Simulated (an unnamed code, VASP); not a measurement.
# Te2Pd: VASP beside the unnamed code, part 2 of 2

One calculation is typed for both programs; each brings its own data sets. How far apart do they land? The cell is taken from a series of runs on this material, whose earlier steps may have relaxed, scaled, displaced or heated it; both programs get it as it stands.

VASP 6.6.1 and the unnamed code.

So far: Set-up; the unnamed code: zone-centre phonons, LDA.

## (3) VASP: zone-centre phonons, LDA

Level of this step: LDA; plane waves and PAW (Pd, Te) (VASP).

The same cell, functional (in two slightly different forms), mesh and smearing now go to VASP, with its own data sets.

Lines of VASP's logs that name or quote its potential files are left out.

The input, INCAR:

```
SYSTEM = Te2Pd
PREC = Accurate
ENCUT = 500
EDIFF = 1E-08
NELM = 120
ISMEAR = 1
SIGMA = 0.2
LREAL = .FALSE.
ALGO = Normal
GGA = PW92
NBANDS = 17
LASPH = .TRUE.
LORBIT = 11
LWAVE = .FALSE.
LCHARG = .FALSE.
ISIF = 2
IBRION = 8
GGA_COMPAT = .FALSE.
NELMDL = -8
KPAR = 2
```

The input, POSCAR:

```
Te2Pd
1.0
    3.6753716511      0.0000000000      0.0000000000
   -1.8376858255      3.2479236921      0.0000000000
    0.0000000000      0.0000000000     31.0000000000
Pd Te
1 2
Direct
    0.3357573327      0.6715146654      0.3225806452
    0.6654546670      0.3309093339      0.3734469824
    0.6654546670      0.3309093339      0.2717143079
```

The input, KPOINTS:

```
Automatic mesh
0
Gamma
15 15 1
0 0 0
```

The projector-augmented-wave data sets are Pd and Te (LDA family, release 64).

On the command line:

```console
$ mpirun -np 2 vasp_std
```

Numbers of over 12 decimals in the logs are rounded to 6 here.

The program printed:

```text
[banner, memory and clock lines left out]
running    2 mpi-ranks, on    1 nodes
 distrk:  each k-point on    1 cores,    2 groups
 distr:  one band on    1 cores,    1 groups

 POSCAR found type information on POSCAR PdTe
 POSCAR found :  2 types and       3 ions
|                                                                             |
|               ----> ADVICE to this user running VASP <----                  |
|                                                                             |
|     You enforced a specific xc type in the INCAR file but a different       |
|     [... a line on the potential file left out ...]
|     I HOPE YOU KNOW WHAT YOU ARE DOING!                                     |
|                                                                             |

 LDA part: xc-table for (Slater(with rela. corr.)+PW92), standard interpolation
 POSCAR, INCAR and KPOINTS ok, starting setup
 FFT: planning ... GRIDC
 FFT: planning ... GRID_SOFT
 FFT: planning ... GRID
 WAVECAR not read
 entering main loop
       N       E                     dE             d eps       ncg     rms          rms(c)
DAV:   1     0.157994476399E+03    0.15799E+03   -0.65005E+03  2176   0.864E+02
DAV:   2    -0.693777133584E+00   -0.15869E+03   -0.15030E+03  3358   0.160E+02
DAV:   3    -0.141804207559E+02   -0.13487E+02   -0.13371E+02  2563   0.577E+01
DAV:   4    -0.145017537205E+02   -0.32133E+00   -0.32045E+00  3443   0.988E+00
DAV:   5    -0.145053256252E+02   -0.35719E-02   -0.35717E-02  3462   0.102E+00
DAV:   6    -0.145054101315E+02   -0.84506E-04   -0.84505E-04  3546   0.997E-02
DAV:   7    -0.145054128344E+02   -0.27030E-05   -0.27030E-05  3504   0.162E-02
DAV:   8    -0.145054129381E+02   -0.10371E-06   -0.10345E-06  3599   0.224E-03    0.128E+01
DAV:   9    -0.142940928915E+02    0.21132E+00   -0.73335E-01  2608   0.823E+00    0.741E+00
DAV:  10    -0.143387620277E+02   -0.44669E-01   -0.10826E+00  2636   0.105E+01    0.267E+00
DAV:  11    -0.141984166442E+02    0.14035E+00   -0.56152E-01  2442   0.783E+00    0.432E-01
DAV:  12    -0.142003115149E+02   -0.18949E-02   -0.33693E-02  2843   0.109E+00    0.380E-01
DAV:  13    -0.141995280016E+02    0.78351E-03   -0.30126E-03  2826   0.538E-01    0.105E-01
DAV:  14    -0.141996800738E+02   -0.15207E-03   -0.20931E-04  2564   0.935E-02    0.785E-02
[...]
DAV:  25    -0.142003181054E+02   -0.99777E-06   -0.48259E-08  2604   0.185E-03    0.400E-04
DAV:  26    -0.142003184049E+02   -0.29949E-06   -0.69451E-09  2268   0.648E-04    0.478E-04
DAV:  27    -0.142003185679E+02   -0.16302E-06   -0.11205E-09  2258   0.246E-04    0.189E-04
DAV:  28    -0.142003186967E+02   -0.12884E-06   -0.12810E-09  2126   0.293E-04    0.662E-05
DAV:  29    -0.142003187769E+02   -0.80181E-07    0.50214E-11  2169   0.106E-04    0.899E-05
DAV:  30    -0.142003188091E+02   -0.32223E-07    0.37185E-10  1837   0.428E-05    0.761E-05
DAV:  31    -0.142003188225E+02   -0.13388E-07    0.45641E-10  1998   0.387E-05    0.171E-05
DAV:  32    -0.142003188257E+02   -0.32110E-08    0.51962E-10  1995   0.141E-05
   1 F= -.14200319E+02 E0= -.14197125E+02  d E =-.958284E-02
 Linear response reoptimize wavefunctions to high precision
DAV:   1    -0.142003188266E+02   -0.87130E-09    0.53226E-10  2053   0.133E-05
DAV:   2    -0.142003188266E+02    0.20918E-10    0.53559E-10  1991   0.357E-06
 Linear response DOF=           6
 Linear response progress:
  Degree of freedom:   1/  6
       N       E                     dE             d eps       ncg     rms          rms(c)
RMM:   1    -0.260335800319E+00   -0.26034E+00   -0.27918E-01  6855   0.340E+00
RMM:   2    -0.256407911233E+00    0.39279E-02   -0.65245E-03  5838   0.497E-01    0.153E-01
RMM:   3    -0.256634233109E+00   -0.22632E-03   -0.18514E-04  5857   0.952E-02    0.911E-02
RMM:   4    -0.257222210958E+00   -0.58798E-03   -0.31848E-04  6153   0.103E-01    0.173E-02
RMM:   5    -0.257155463646E+00    0.66747E-04   -0.95303E-06  6181   0.215E-02    0.981E-03
RMM:   6    -0.257111562789E+00    0.43901E-04   -0.51623E-06  6318   0.127E-02    0.164E-03
RMM:   7    -0.257114151539E+00   -0.25888E-05   -0.51541E-07  6535   0.473E-03    0.118E-03
RMM:   8    -0.257109598979E+00    0.45526E-05    0.46891E-08  6633   0.133E-03    0.688E-04
RMM:   9    -0.257103731692E+00    0.58673E-05    0.12858E-07  6621   0.812E-04    0.914E-05
RMM:  10    -0.257104240719E+00   -0.50903E-06    0.80428E-08  6920   0.213E-04    0.568E-05
RMM:  11    -0.257104294944E+00   -0.54225E-07    0.12661E-08  6795   0.637E-05    0.216E-05
RMM:  12    -0.257104442957E+00   -0.14801E-06    0.18963E-08  6909   0.354E-05    0.593E-06
RMM:  13    -0.257104502425E+00   -0.59468E-07    0.88446E-09  7042   0.216E-05    0.218E-06
RMM:  14    -0.257104497613E+00    0.48116E-08    0.63424E-09  6409   0.149E-05    0.162E-06
 first order change of Fermi-energy  -0.23074E-03
 force on displaced ion       1 direction 1 :  -6.986  -0.007   0.000
 Linear response progress:
  Degree of freedom:   2/  6
       N       E                     dE             d eps       ncg     rms          rms(c)
RMM:   1    -0.260213471063E+00   -0.26021E+00   -0.27675E-01  3911   0.340E+00
RMM:   2    -0.256457665967E+00    0.37558E-02   -0.63985E-03  3311   0.491E-01    0.153E-01
RMM:   3    -0.256692526292E+00   -0.23486E-03   -0.18237E-04  3320   0.943E-02    0.920E-02
[...]
first order change of Fermi-energy  -0.26858E-01
 force on displaced ion       1 direction 2 :  -0.000  -7.013   0.000
 Linear response progress:
  Degree of freedom:   3/  6
       N       E                     dE             d eps       ncg     rms          rms(c)
RMM:   1    -0.283705652243E+00   -0.28371E+00   -0.27029E-01  4035   0.337E+00
RMM:   2    -0.278511059886E+00    0.51946E-02   -0.65855E-03  3333   0.524E-01    0.177E-01
RMM:   3    -0.278716906908E+00   -0.20585E-03   -0.20329E-04  3497   0.100E-01    0.102E-01
RMM:   4    -0.279149215846E+00   -0.43231E-03   -0.14606E-04  3740   0.601E-02    0.369E-02
RMM:   5    -0.279207950911E+00   -0.58735E-04   -0.55317E-05  3829   0.310E-02    0.760E-03
RMM:   6    -0.279197253651E+00    0.10697E-04   -0.24649E-06  3797   0.836E-03    0.522E-03
RMM:   7    -0.279167996398E+00    0.29257E-04   -0.18061E-06  3795   0.736E-03    0.169E-03
RMM:   8    -0.279177803385E+00   -0.98070E-05   -0.29535E-07  3736   0.303E-03    0.676E-04
RMM:   9    -0.279176247248E+00    0.15561E-05    0.19439E-08  3862   0.975E-04    0.328E-04
RMM:  10    -0.279174738713E+00    0.15085E-05   -0.22432E-08  3856   0.436E-04    0.711E-05
RMM:  11    -0.279174781026E+00   -0.42313E-07   -0.18408E-08  3810   0.161E-04    0.406E-05
RMM:  12    -0.279174837239E+00   -0.56213E-07   -0.27004E-08  3973   0.664E-05    0.271E-05
RMM:  13    -0.279174890791E+00   -0.53552E-07   -0.52349E-08  3972   0.646E-05    0.185E-05
RMM:  14    -0.279174930812E+00   -0.40020E-07   -0.43023E-08  4060   0.773E-05    0.128E-05
RMM:  15    -0.279174941561E+00   -0.10750E-07   -0.17248E-08  4117   0.541E-05    0.165E-05
RMM:  16    -0.279174929483E+00    0.12078E-07    0.18273E-08  4078   0.445E-05    0.695E-06
RMM:  17    -0.279174906566E+00    0.22917E-07   -0.28772E-08  4032   0.218E-05    0.157E-06
RMM:  18    -0.279174896289E+00    0.10277E-07   -0.16930E-08  3844   0.156E-05    0.150E-06
RMM:  19    -0.279174895699E+00    0.58964E-09   -0.11019E-08  3148   0.140E-05    0.163E-06
 first order change of Fermi-energy   0.43214E-03
 force on displaced ion       1 direction 3 :  -0.000  -0.002  -6.889
 Linear response progress:
  Degree of freedom:   4/  6
       N       E                     dE             d eps       ncg     rms          rms(c)
RMM:   1    -0.402542752838E-01   -0.40254E-01    0.21962E-02  9393   0.104E+00
RMM:   2    -0.396138830707E-01    0.64039E-03   -0.15385E-03  6225   0.224E-01    0.673E-02
RMM:   3    -0.395341935644E-01    0.79690E-04   -0.85132E-05  6195   0.552E-02    0.402E-02
RMM:   4    -0.394593011856E-01    0.74892E-04   -0.13403E-05  6654   0.205E-02    0.152E-02
RMM:   5    -0.394292987000E-01    0.30002E-04   -0.14407E-06  6785   0.711E-03    0.376E-03
RMM:   6    -0.394277263856E-01    0.15723E-05   -0.67821E-07  6847   0.331E-03    0.237E-03
RMM:   7    -0.394267663905E-01    0.96000E-06    0.59115E-08  6854   0.145E-03    0.900E-04
RMM:   8    -0.394264260179E-01    0.34037E-06    0.79502E-08  6995   0.350E-04    0.460E-04
RMM:   9    -0.394262170421E-01    0.20898E-06    0.69511E-08  6938   0.237E-04    0.855E-05
RMM:  10    -0.394261440995E-01    0.72943E-07   -0.21028E-09  7097   0.678E-05    0.236E-05
RMM:  11    -0.394261391464E-01    0.49531E-08   -0.20751E-08  6978   0.328E-05    0.142E-05
 first order change of Fermi-energy  -0.96196E-04
 force on displaced ion       2 direction 1 :  -3.922   0.000   0.003
 Linear response progress:
  Degree of freedom:   5/  6
       N       E                     dE             d eps       ncg     rms          rms(c)
RMM:   1    -0.408254127797E-01   -0.40825E-01    0.23095E-02  5290   0.104E+00
RMM:   2    -0.401396664077E-01    0.68575E-03   -0.15799E-03  3511   0.227E-01    0.698E-02
RMM:   3    -0.400613279295E-01    0.78338E-04   -0.88173E-05  3497   0.571E-02    0.419E-02
RMM:   4    -0.399883625759E-01    0.72965E-04   -0.14722E-05  3763   0.221E-02    0.160E-02
RMM:   5    -0.399625076952E-01    0.25855E-04   -0.34816E-06  3831   0.111E-02    0.619E-03
RMM:   6    -0.399591871613E-01    0.33205E-05   -0.20034E-06  3850   0.642E-03    0.291E-03
RMM:   7    -0.399578932944E-01    0.12939E-05   -0.26588E-07  3888   0.188E-03    0.920E-04
RMM:   8    -0.399576613516E-01    0.23194E-06    0.34591E-08  3922   0.631E-04    0.539E-04
RMM:   9    -0.399574191464E-01    0.24221E-06   -0.22036E-08  3913   0.277E-04    0.193E-04
RMM:  10    -0.399572943224E-01    0.12482E-06    0.32943E-09  3906   0.170E-04    0.305E-05
RMM:  11    -0.399572753412E-01    0.18981E-07   -0.16818E-08  3963   0.444E-05    0.141E-05
RMM:  12    -0.399572707890E-01    0.45522E-08    0.92263E-10  3925   0.232E-05    0.518E-06
 first order change of Fermi-energy   0.13029E-01
 force on displaced ion       2 direction 2 :  -0.000  -4.002  -0.029
 Linear response progress:
  Degree of freedom:   6/  6
       N       E                     dE             d eps       ncg     rms          rms(c)
RMM:   1    -0.812626203740E-01   -0.81263E-01    0.37092E-02  5031   0.105E+00
RMM:   2    -0.807867504886E-01    0.47587E-03   -0.17272E-03  3608   0.240E-01    0.172E-01
RMM:   3    -0.806915068333E-01    0.95244E-04   -0.16553E-04  3792   0.689E-02    0.109E-01
RMM:   4    -0.807151770030E-01   -0.23670E-04   -0.22678E-04  3907   0.632E-02    0.620E-02
RMM:   5    -0.806060063208E-01    0.10917E-03   -0.88254E-05  3853   0.380E-02    0.130E-02
RMM:   6    -0.805989366213E-01    0.70697E-05   -0.37363E-06  3794   0.908E-03    0.892E-03
RMM:   7    -0.805951136252E-01    0.38230E-05   -0.12377E-06  3874   0.686E-03    0.290E-03
RMM:   8    -0.805933899764E-01    0.17236E-05   -0.57579E-07  3880   0.414E-03    0.974E-04
RMM:   9    -0.805942067220E-01   -0.81675E-06   -0.26115E-08  3897   0.791E-04    0.577E-04
RMM:  10    -0.805946105491E-01   -0.40383E-06    0.10002E-08  3885   0.489E-04    0.203E-04
RMM:  11    -0.805948472951E-01   -0.23675E-06   -0.20815E-08  3916   0.277E-04    0.150E-04
RMM:  12    -0.805954196117E-01   -0.57232E-06    0.46972E-09  3941   0.168E-04    0.885E-05
RMM:  13    -0.805954331625E-01   -0.13551E-07   -0.25255E-08  4067   0.523E-05    0.387E-05
RMM:  14    -0.805959076789E-01   -0.47452E-06   -0.20402E-08  4076   0.138E-04    0.468E-05
RMM:  15    -0.805960132086E-01   -0.10553E-06   -0.10666E-07  4139   0.598E-05    0.239E-05
RMM:  16    -0.805960191288E-01   -0.59202E-08   -0.25422E-08  4140   0.487E-05    0.192E-05
 first order change of Fermi-energy  -0.10515E+01
 force on displaced ion       2 direction 3 :  -0.000  -0.035  -6.231
 Linear response finished
```

Parts of OUTCAR (step 3):

```text
ion  position               nearest neighbor table
   1  0.336  0.672  0.323-   2 2.66   3 2.66   2 2.66   2 2.66   3 2.66   3 2.66
   2  0.665  0.331  0.373-   1 2.66   1 2.66   1 2.66   3 3.15
   3  0.665  0.331  0.272-   1 2.66   1 2.66   1 2.66   2 3.15

  LATTYP: Found a base centered orthorhombic cell.
 ALAT       =     3.6753716511
 B/A-ratio  =     1.7673987833
 C/A-ratio  =     8.4345211703

 Subroutine GETGRP returns: Found  4 space group operations
 (whereof  2 operations were pure point group operations)

The static configuration has the point symmetry C_1h.
 The point group associated with its full space group is C_2v.

 Found     64 irreducible k-points:

   k-points           NKPTS =     64   k-points in BZ     NKDIM =     64   number of bands    NBANDS=     17

   dimension x,y,z NGX =    28 NGY =   28 NGZ =  240
   dimension x,y,z NGXF=    56 NGYF=   56 NGZF=  480

   ENCUT  =  500.0 eV  36.75 Ry    6.06 a.u.   6.70  6.80 56.52*2*pi/ulx,y,z

   NELECT =      22.0000    total number of electrons

 k-points in reciprocal lattice and weights: Automatic mesh
   0.00000000  0.00000000  0.00000000       0.004
   0.06666667 -0.00000000  0.00000000       0.018
   0.13333333 -0.00000000  0.00000000       0.018
   0.20000000 -0.00000000  0.00000000       0.018
   0.26666667 -0.00000000  0.00000000       0.018
   0.33333333  0.00000000  0.00000000       0.018
   0.40000000  0.00000000  0.00000000       0.018
   0.46666667  0.00000000  0.00000000       0.018
   0.00000000  0.06666667  0.00000000       0.009
[...]
0.00000000  0.46666667  0.00000000       0.009
   0.06666667  0.46666667  0.00000000       0.009

 average (electrostatic) potential at core
       1 -83.5706       2 -97.8513       3 -97.8513

  Total        0.3925776      0.1451758      0.0754598      0.0000000      0.0000000      0.0000000
  in kB        1.6996807      0.6285446      0.3267064      0.0000000      0.0000000      0.0000000
  external PRESSURE =       0.8849772 kB  Pullay stress =       0.0000000 kB

  energy-cutoff  :      500.00
  volume of cell :      370.06
      direct lattice vectors                 reciprocal lattice vectors
     3.675371651  0.000000000  0.000000000     0.272081328  0.153944503  0.000000000
    -1.837685825  3.247923692  0.000000000     0.000000000  0.307889007  0.000000000
     0.000000000  0.000000000 31.000000000     0.000000000  0.000000000  0.032258065

 POSITION                                       TOTAL-FORCE (eV/Angst)
 -----------------------------------------------------------------------------------
      0.00000      2.18103     10.00000         0.000000      0.000266      0.000000
      1.83769      1.07477     11.57686        -0.000000     -0.000133      0.026052
      1.83769      1.07477      8.42314        -0.000000     -0.000133     -0.026052
 -----------------------------------------------------------------------------------
    total drift:                                0.000000      0.000918      0.000030

 Eigenvectors and eigenvalues of the dynamical matrix
 ----------------------------------------------------

   1 f  =    4.777992 THz    30.021010 2PiTHz  159.376662 cm-1    19.760179 meV
             X         Y         Z           dx          dy          dz
      0.000000  2.181028 10.000000     0.000000    0.839943    0.000000
      1.837686  1.074768 11.576856    -0.000000   -0.383728    0.000023
      1.837686  1.074768  8.423144    -0.000000   -0.383728   -0.000023

   2 f  =    4.767881 THz    29.957478 2PiTHz  159.039384 cm-1    19.718362 meV
             X         Y         Z           dx          dy          dz
      0.000000  2.181028 10.000000     0.840069   -0.000000   -0.000000
      1.837686  1.074768 11.576856    -0.383591    0.000000   -0.000000
      1.837686  1.074768  8.423144    -0.383591    0.000000    0.000000

   3 f  =    4.733428 THz    29.741006 2PiTHz  157.890167 cm-1    19.575877 meV
             X         Y         Z           dx          dy          dz
      0.000000  2.181028 10.000000    -0.000000    0.000000   -0.840249
      1.837686  1.074768 11.576856     0.000000    0.012307    0.383196
      1.837686  1.074768  8.423144    -0.000000   -0.012307    0.383196

   4 f  =    4.158071 THz    26.125931 2PiTHz  138.698323 cm-1    17.196393 meV
             X         Y         Z           dx          dy          dz
      0.000000  2.181028 10.000000    -0.000000   -0.000204   -0.000000
      1.837686  1.074768 11.576856    -0.000000   -0.000182    0.707107
      1.837686  1.074768  8.423144    -0.000000   -0.000182   -0.707107

   5 f  =    2.932903 THz    18.427970 2PiTHz   97.831097 cm-1    12.129505 meV
             X         Y         Z           dx          dy          dz
      0.000000  2.181028 10.000000     0.000000   -0.000000   -0.014449
      1.837686  1.074768 11.576856    -0.000000   -0.707000    0.006865
      1.837686  1.074768  8.423144     0.000000    0.707000    0.006865

   6 f  =    2.887050 THz    18.139870 2PiTHz   96.301619 cm-1    11.939874 meV
             X         Y         Z           dx          dy          dz
      0.000000  2.181028 10.000000     0.000000   -0.000000   -0.000000
      1.837686  1.074768 11.576856     0.707107   -0.000000    0.000000
      1.837686  1.074768  8.423144    -0.707107    0.000000    0.000000

   7 f/i=    0.000011 THz     0.000071 2PiTHz    0.000376 cm-1     0.000047 meV
             X         Y         Z           dx          dy          dz
      0.000000  2.181028 10.000000     0.542480    0.000000    0.000000
      1.837686  1.074768 11.576856     0.594018    0.000000    0.000000
      1.837686  1.074768  8.423144     0.594018    0.000000    0.000000

   8 f/i=    0.001742 THz     0.010943 2PiTHz    0.058093 cm-1     0.007203 meV
             X         Y         Z           dx          dy          dz
      0.000000  2.181028 10.000000     0.000000   -0.542674    0.000000
      1.837686  1.074768 11.576856     0.000000   -0.593930   -0.000231
      1.837686  1.074768  8.423144     0.000000   -0.593930    0.000231

   9 f/i=    0.002856 THz     0.017947 2PiTHz    0.095278 cm-1     0.011813 meV
             X         Y         Z           dx          dy          dz
      0.000000  2.181028 10.000000     0.000000   -0.000000   -0.542007
      1.837686  1.074768 11.576856     0.000000   -0.000231   -0.594234
      1.837686  1.074768  8.423144     0.000000    0.000231   -0.594234

 ELASTIC MODULI CONTR FROM IONIC RELAXATION (kBar)
 Direction    XX          YY          ZZ          XY          YZ          ZX
 --------------------------------------------------------------------------------
 XX        -222.1763   -115.5699   -185.8916     -0.0000      0.0000      0.0000
 YY        -115.5699   -175.3991   -162.7317     -0.0000     -0.0000      0.0000
 ZZ        -185.8916   -162.7317   -193.3594     -0.0000     -0.0000      0.0000
 XY          -0.0000     -0.0000     -0.0000    -35.2392     -0.0000     -0.0000
 YZ           0.0000     -0.0000     -0.0000     -0.0000    -93.2723     -0.0000
 ZX           0.0000      0.0000      0.0000     -0.0000     -0.0000    -81.1461
 --------------------------------------------------------------------------------
```

## (4) Differences

Known differences besides the potentials themselves: the unnamed code cuts the interaction across the vacuum, VASP repeats the sheet without a dipole correction; the data sets hold 50 valence electrons in the unnamed code (on its PAW soft_1 files) and 22 in VASP; the cutoff is 420 eV in the unnamed code and 500 eV in VASP; VASP's log shows a relativistic correction to its local exchange, the unnamed code's none. Total energies have different zeros and are not compared.

Both answers:

```
             quantity  unnamed  VASP  difference
optical mode 1 (cm⁻¹)    96.0   96.3     -0.29 %
optical mode 2 (cm⁻¹)    97.6   97.8     -0.26 %
optical mode 3 (cm⁻¹)   137.7  138.7     -0.75 %
optical mode 4 (cm⁻¹)   157.5  157.9     -0.27 %
optical mode 5 (cm⁻¹)   158.4  159.0     -0.37 %
optical mode 6 (cm⁻¹)   158.9  159.4     -0.32 %
```

Modes are paired by rising frequency, not by their patterns, so a pair may set unlike modes beside each other; they are those without the splitting of longitudinal modes. Where the cell holds vacuum, a pressure given here is an average over it and none of the material.

## (5) Outcome

| Property | Result |
| --- | --- |
| r.m.s. difference of the optical zone-centre modes, each program's sorted by frequency (zone-centre phonons, LDA) | 0.58 cm⁻¹ |
| difference in optical mode 3 (zone-centre phonons, LDA) | -0.7 % |

The r.m.s. difference of the optical zone-centre modes, each program's sorted by frequency is 0.58 cm⁻¹ (zone-centre phonons, LDA). The data sets hold unlike numbers of valence electrons (50 in the unnamed code and 22 in VASP), so part of the differences may come from the potentials. Among the rows given in per cent, the largest difference of the zone-centre phonons, LDA pair is in optical mode 3, -0.7 %. How closely two codes agree says nothing of how well the functional describes the real material.

[Lines on the potential files, build, host, timing and source positions are cut from VASP's logs without a mark.]

[Logs are printed without paths, hosts, clocks, repeated set-up lines and the standing remarks that a program may print on its own settings, such as how far it seeks lower states.]

[Hosts, paths, dates, database ids (printed as entryN), source tags and the programs' standing remarks are cut or masked in the printed files.]

[VASP runs that did not converge can be left out without a line of their own.]
